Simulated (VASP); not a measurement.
A convergence study with VASP on KCl (rock salt): a few settings are varied, all else stays as given below, so the limit is that of these other settings. The cell's lengths are 1 % over those of the tabulated start and one atom is moved, so it is off equilibrium.

```yaml
crystal:
  lattice:
    - [0.00000, 3.17645, 3.17645]
    - [3.17645, 0.00000, 3.17645]
    - [3.17645, 3.17645, 0.00000]
  atoms:
    - { symbol: K, position: [0.00000, 0.00000, 0.00000] }
    - { symbol: Cl, position: [0.49046, 0.50954, 0.50954] }
```

Calculation: PBE GGA, VASP's PBE PAW potentials (set 64) (plane waves; VASP). The last row used: 900 eV cut-off, 6×6×6 Γ-centred mesh, Gaussian smearing of 0.050 eV, potentials K_sv Cl_h.

Gaps are read on the run's mesh, which can miss a band edge. Energies of different potentials or hybrids have different zeros.

| setting | E (eV/atom) | pressure (GPa) | gap on the mesh (eV) | plane waves |
|---|---|---|---|---|
| ENCUT = 300, POTCAR K_sv Cl | -3.4030 | -0.02 | 5.091 | 769 |
| ENCUT = 400, POTCAR K_sv Cl | -3.4038 | 0.27 | 5.090 | 1211 |
| ENCUT = 520, POTCAR K_sv Cl | -3.4039 | 0.27 | 5.091 | 1759 |
| ENCUT = 700, POTCAR K_sv Cl | -3.4041 | 0.31 | 5.092 | 2733 |
| ENCUT = 900, POTCAR K_sv Cl | -3.4040 | 0.31 | 5.092 | 3949 |
| ENCUT = 300, POTCAR K_pv Cl | -3.3800 | 0.41 | 5.081 | 769 |
| ENCUT = 400, POTCAR K_pv Cl | [?] | [?] | [?] | 1211 |
| ENCUT = 520, POTCAR K_pv Cl | -3.3805 | [?] | 5.083 | 1759 |
| ENCUT = 700, POTCAR K_pv Cl | -3.3806 | 0.58 | 5.083 | 2733 |
| ENCUT = 900, POTCAR K_pv Cl | -3.3805 | 0.58 | 5.083 | 3949 |
| ENCUT = 300, POTCAR K_sv Cl_h | -3.4106 | -1.46 | 5.078 | 769 |
| ENCUT = 400, POTCAR K_sv Cl_h | -3.4042 | -0.12 | 5.088 | 1211 |
| ENCUT = 520, POTCAR K_sv Cl_h | -3.4044 | 0.24 | 5.090 | 1759 |
| ENCUT = 700, POTCAR K_sv Cl_h | -3.4046 | 0.30 | 5.091 | 2733 |
| ENCUT = 900, POTCAR K_sv Cl_h | -3.4046 | 0.30 | 5.091 | 3949 |

Problem. Some entries are withheld; supply them.

Solution. 
- ENCUT = 400, POTCAR K_pv Cl, E (eV/atom): -3.3804
- ENCUT = 400, POTCAR K_pv Cl, pressure (GPa): 0.55
- ENCUT = 400, POTCAR K_pv Cl, gap on the mesh (eV): 5.082
- ENCUT = 520, POTCAR K_pv Cl, pressure (GPa): 0.56

Left out are rungs that failed or repeat a setting and relaxations that didn't move; long series are thinned to 24 rows.

The compound is KCl in the rock salt structure. The cell was not relaxed at this level, it is distorted from the ideal structure.
